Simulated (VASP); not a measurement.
Input:

```xyz
1
Lattice="0.0000 1.8935 1.8935 1.8935 0.0000 1.8935 1.8935 1.8935 0.0000" Properties=species:S:1:pos:R:3 pbc="T T T"
Ru     0.0000     0.0000     0.0000
```

Method: r2SCAN meta-GGA, VASP's PBE PAW potentials (set 64) (plane waves; VASP 6.6.1). Numerical set-up: 400 eV cut-off, 18×18×18 Γ-centred mesh, tetrahedra with Blöchl corrections, potentials Ru_pv.

Give the energies of bands 4 to 9 at the high-symmetry points, in eV from the Fermi level.

```tsv
band	Γ	X	U	L	W
4	-8.25	-6.67	-5.71	-6.34	-5.13
5	-2.67	-6.19	-4.77	-2.81	-3.60
6	-2.67	1.76	-1.54	-2.81	-3.60
7	-2.67	2.37	0.17	1.09	-0.51
8	-0.13	2.37	1.58	1.82	2.37
9	-0.13	3.84	8.54	1.82	8.54
```

It has no gap at this level: it comes out as a metal or semimetal.

The structure was generated: Ru was put into the fcc type (Fm-3m), which need not be its known phase. It was relaxed first.
